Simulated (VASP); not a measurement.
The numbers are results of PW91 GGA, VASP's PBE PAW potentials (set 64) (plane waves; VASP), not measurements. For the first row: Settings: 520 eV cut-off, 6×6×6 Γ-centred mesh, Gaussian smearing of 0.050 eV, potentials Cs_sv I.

```
system           energy (eV/atom)
---------------  ----------------
CsI (CsCl type)           -2.7504
Cs atom                   -0.1480
I atom                    -0.1626
```

Atoms are spin-polarised in a large box without symmetry, with the spin fixed by Hund's rule, and may not be in the lowest state of each functional; no zero-point energy is added.  Spin-orbit coupling is left out, which shifts such energies by up to tenths of an eV for the heavy elements here.

What is the cohesive energy per atom of CsI?

The references average (1×(-0.1480) + 1×(-0.1626))/2 = -0.1553 eV, so the cohesive energy is -0.1553 − (-2.7504) = 2.595 eV/atom. Measured: 2.760 eV/atom at 0 K (as given by CRC Handbook of Chemistry and Physics, Standard Thermodynamic Properties of Chemical Substances; atomisation enthalpy at 298 K (2.746) less the gas atoms' H298-H0 (0.064), plus the solid's thermal (0.068) and zero-point (0.009) energy from a Debye model with theta = 96 K fitted to S(298) = 123.1 J/(mol K); atoms in their measured spin-orbit ground levels; the uncertainty is an estimate of this correction alone).
